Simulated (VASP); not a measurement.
Here is the system:

```
HfB
1.0
    3.36700     0.00000     0.00000
    0.00000     3.36700     0.00000
    0.00000     0.00000     3.36700
Hf B
1 1
Cartesian
  0.00000   0.00000   0.00000
  1.68350   1.68350   1.68350
```

Method: PBEsol GGA, VASP's PBE PAW potentials (set 64) (plane waves; VASP). Run with 520 eV cut-off, 10×10×10 Γ-centred mesh, first-order Methfessel-Paxton smearing of 0.10 eV, potentials Hf_pv B.

Energy and stress use the plane-wave basis of the starting cell.

Q: The ions, cell shape and volume are relaxed. Which structure does the run end with?

A: 
```
HfB
1.0
    2.96555     0.00000     0.00000
    0.00000     2.96555     0.00000
    0.00000     0.00000     2.96555
Hf B
1 1
Direct
  0.00000   0.00000   0.00000
  0.50000   0.50000   0.50000
```
Space group Pm-3m (221), at a tolerance of 0.03 Å.

Q: How do energy and volume change from the first to the last step?

A: The energy (σ→0) changes by -817.2 meV/atom and the volume by -31.7 %, in 7 ionic steps.

```json
[
 {"step": "1", "E(σ→0) (eV)": "-15.6767", "max force (eV/Å)": "0.000", "pressure (GPa)": "-31.51", "volume (Å³)": "38.17"},
 {"step": "2", "E(σ→0) (eV)": "-16.5312", "max force (eV/Å)": "0.000", "pressure (GPa)": "58.07", "volume (Å³)": "20.96"},
 {"step": "3", "E(σ→0) (eV)": "-17.3102", "max force (eV/Å)": "0.000", "pressure (GPa)": "-1.48", "volume (Å³)": "26.31"},
 {"step": "4", "E(σ→0) (eV)": "-17.3112", "max force (eV/Å)": "0.000", "pressure (GPa)": "-0.14", "volume (Å³)": "26.10"},
 {"step": "5", "E(σ→0) (eV)": "-17.3104", "max force (eV/Å)": "0.000", "pressure (GPa)": "1.28", "volume (Å³)": "25.89"},
 {"step": "6", "E(σ→0) (eV)": "-17.3106", "max force (eV/Å)": "0.000", "pressure (GPa)": "-1.11", "volume (Å³)": "26.25"},
 {"step": "7", "E(σ→0) (eV)": "-17.3112", "max force (eV/Å)": "0.000", "pressure (GPa)": "0.00", "volume (Å³)": "26.08"}
]
```

The structure was generated: HfB was put into the CsCl type type (Pm-3m), which need not be its known phase. This run relaxes it. Symmetry was kept, so distortions that lower it aren't found. The electron count is odd and the run is not spin-polarised, which forces a metal.
